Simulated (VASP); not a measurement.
All values below come from PBEsol GGA, VASP's PBE PAW potentials (set 64) (plane waves; VASP).

VASP ran on this input.

**INCAR**
```
! general
SYSTEM  = InN
PREC    = Accurate
ENCUT   = 520
LREAL   = F
LASPH   = T

! electronic loop
EDIFF   = 1E-6
NELM    = 100
ALGO    = Normal
LMAXMIX = 4

! smearing
ISMEAR  = 1
SIGMA   = 0.1

! functional
GGA     = PS

! ions
IBRION  = 2
NSW     = 60
ISIF    = 3
EDIFFG  = -0.01

! output
LWAVE   = F
LCHARG  = F
```

POSCAR:
```
InN
1
   -0.0000000000     2.4945657303     2.4945657303
    2.4945657303     0.0000000000     2.4945657303
    2.4945657303     2.4945657303    -0.0000000000
In N
1 1
Direct
  0.0000000000   0.0000000000   0.0000000000
  0.2500000000   0.2500000000   0.2500000000
```

**KPOINTS**
```
Automatic mesh
0
Gamma
11 11 11
0 0 0
```

POTCAR, in this order: In_d N (PBE.64 set). Program: vasp_std.

Unless said otherwise, spin-orbit coupling is left out, though it shifts the bands of the heavy elements here.

Problem. Estimate the energy per atom (σ→0), band gap (on the k-mesh).

Solution. 
```yaml
energy per atom (σ→0): -5.779 eV/atom
band gap (on the k-mesh): none (metal, semimetal or under 0.01 eV)
```

File OSZICAR:
```
...
DAV:   7    -0.115817126348E+02    0.30125E-01   -0.51016E-01  1469   0.866E+00    0.216E+00
DAV:   8    -0.115615125077E+02    0.20200E-01   -0.89638E-02  1756   0.283E+00    0.554E-01
DAV:   9    -0.115571006193E+02    0.44119E-02   -0.77034E-03  2375   0.187E+00    0.203E-01
DAV:  10    -0.115573155925E+02   -0.21497E-03   -0.10159E-03  1536   0.325E-01    0.660E-02
DAV:  11    -0.115573176067E+02   -0.20142E-05   -0.34515E-05  2185   0.788E-02    0.143E-02
DAV:  12    -0.115573173132E+02    0.29353E-06   -0.17140E-05  1756   0.481E-02    0.106E-02
DAV:  13    -0.115573164817E+02    0.83148E-06   -0.19327E-06  1123   0.274E-02
   1 F= -.11557316E+02 E0= -.11557358E+02  d E =-.115573E+02
```

The compound is InN in the zinc blende structure, a metastable form; wurtzite is the usual one. It was relaxed first. The start is the result of an earlier pass.
